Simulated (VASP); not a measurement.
Here is the system:

```
AsSi63
1.0
   10.93707     0.00000     0.00000
    0.00000    10.93707     0.00000
    0.00000     0.00000    10.93707
Si As
63 1
Direct
  0.50000   0.00000   0.00000
  0.62500   0.12500   0.12500
  0.75000   0.25000   0.00000
  0.87500   0.37500   0.12500
  0.75000   0.00000   0.25000
  0.87500   0.12500   0.37500
  0.00000   0.00000   0.00000
  0.12500   0.12500   0.12500
  0.25000   0.25000   0.00000
  0.37500   0.37500   0.12500
  0.50000   0.50000   0.00000
  0.62500   0.62500   0.12500
  0.75000   0.75000   0.00000
  0.87500   0.87500   0.12500
  0.25000   0.00000   0.25000
  0.37500   0.12500   0.37500
  0.50000   0.25000   0.25000
  0.62543   0.37930   0.37866
  0.75000   0.50000   0.25000
  0.87500   0.62500   0.37500
  0.50000   0.00000   0.50000
  0.62500   0.12500   0.62500
  0.75000   0.25000   0.50000
  0.87500   0.37500   0.62500
  0.75000   0.00000   0.75000
  0.87500   0.12500   0.87500
  0.00000   0.50000   0.00000
  0.12500   0.62500   0.12500
  0.25000   0.75000   0.00000
  0.37500   0.87500   0.12500
  0.00000   0.25000   0.25000
  0.12500   0.37500   0.37500
  0.25000   0.50000   0.25000
  0.37597   0.62676   0.37537
  0.50000   0.75000   0.25000
  0.62500   0.87500   0.37500
  0.00000   0.00000   0.50000
  0.12500   0.12500   0.62500
  0.25000   0.25000   0.50000
  0.37612   0.37931   0.62652
  0.62281   0.62123   0.62660
  0.75000   0.75000   0.50000
  0.87500   0.87500   0.62500
  0.25000   0.00000   0.75000
  0.37500   0.12500   0.87500
  0.50000   0.25000   0.75000
  0.62500   0.37500   0.87500
  0.75000   0.50000   0.75000
  0.87500   0.62500   0.87500
  0.00000   0.75000   0.25000
  0.12500   0.87500   0.37500
  0.00000   0.50000   0.50000
  0.12500   0.62500   0.62500
  0.25000   0.75000   0.50000
  0.37500   0.87500   0.62500
  0.00000   0.25000   0.75000
  0.12500   0.37500   0.87500
  0.25000   0.50000   0.75000
  0.37500   0.62500   0.87500
  0.50000   0.75000   0.75000
  0.62500   0.87500   0.87500
  0.00000   0.75000   0.75000
  0.12500   0.87500   0.87500
  0.49951   0.49746   0.50355
```
Cell charge +2.

Computed with PBE GGA, VASP's PBE PAW potentials (set 64) (plane waves; VASP). Run with PREC = Normal, LREAL = Auto, ISYM = 0, NELECT = 255.0, EDIFF = 1E-5, 400 eV cut-off, 1×1×1 Γ-centred mesh, Gaussian smearing of 0.050 eV, potentials Si As. Starting moments (MAGMOM): 64*0.0156. The cell's moment is fixed (NUPDOWN = 1).

The cell is charged, with a uniform compensating background. The supercell is sampled at Γ alone, which is coarse: total energies, pressure and levels can be off, energies of defects by several tenths of an eV.

**Question.** The ions are relaxed. Predict the relaxed structure.

**Answer.** 
```
AsSi63
1.0
   10.93707     0.00000     0.00000
    0.00000    10.93707     0.00000
    0.00000     0.00000    10.93707
Si As
63 1
Cartesian
  5.46853   0.00005   0.00111
  6.84013   1.36834   1.37048
  8.20455   2.73024   0.00199
  9.57036   4.09859   1.36976
  8.20416  10.93639   2.73302
  9.57163   1.36850   4.09826
 10.93671  10.93511  10.93519
  1.36736   1.36798   1.36777
  2.73349   2.73235   0.00043
  4.10239   4.10231   1.36413
  5.46782   5.46588   0.00050
  6.83687   6.83764   1.36038
  8.20408   8.20360  10.93549
  9.57058   9.57140   1.36811
  2.73381   0.00142   2.73334
  4.10288   1.36483   4.10292
  5.45581   2.72811   2.72817
  6.87622   4.06765   4.06827
  8.21183   5.48543   2.72617
  9.57778   6.83924   4.10392
  5.46815  10.93624   5.46648
  6.83600   1.36140   6.83719
  8.21255   2.72469   5.48443
  9.57968   4.10127   6.83841
  8.20348  10.93617   8.20297
  9.57063   1.36795   9.57109
 10.93497   5.46723   0.00243
  1.36626   6.84053   1.36879
  2.73137   8.20480   0.00190
  4.09755   9.57379   1.36906
  0.00051   2.73256   2.73240
  1.36282   4.10279   4.10204
  2.72611   5.45371   2.72508
  4.06156   6.87984   4.06301
  5.48548   8.21271   2.72390
  6.83813   9.57751   4.10408
 10.93449  10.93555   5.46821
  1.36604   1.36619   6.84040
  2.72471   2.72481   5.45455
  4.05511   4.06152   6.88619
  6.87668   6.87569   6.88469
  8.20980   8.20856   5.45610
  9.56963   9.57200   6.84100
  2.73270  10.93702   8.20351
  4.09766   1.36687   9.57372
  5.48371   2.72316   8.21369
  6.83763   4.10031   9.58094
  8.21471   5.44941   8.21534
  9.57299   6.84129   9.57360
  0.00040   8.20423   2.73273
  1.36683   9.57456   4.09817
  0.00005   5.46662   5.46619
  1.35849   6.83884   6.83682
  2.72347   8.21346   5.48374
  4.10159   9.57917   6.83791
  0.00168   2.73099   8.20415
  1.36461   4.09816   9.57613
  2.71950   5.48701   8.21735
  4.10097   6.83941   9.58203
  5.45227   8.21304   8.21459
  6.84063   9.57428   9.57370
 10.93539   8.20432   8.20298
  1.36764   9.57130   9.57069
  5.46304   5.46900   5.47750
```
Cell charge +2. The cell ends with 1.00 μB, on the first 30 sites 0.01 0.01 0.01 0.01 0.01 0.01 0.01 0.01 0.01 0.01 0.01 0.01 0.01 0.01 0.01 0.01 0.01 0.01 0.01 0.01 0.01 0.01 0.01 0.01 0.01 0.01 0.01 0.01 0.01 0.01 μB.

**Question.** How much energy does the relaxation gain?

**Answer.** The energy (σ→0) changes by -4.7 meV/atom, in 8 ionic steps.

The cell is a supercell with a defect, built from Si (diamond): As_Si, charge +2. Arsenic is a shallow donor that gives up one electron. The second one is missing from the valence band of the host, as a hole spread over the whole cell, so this is no true +2 state of the defect.
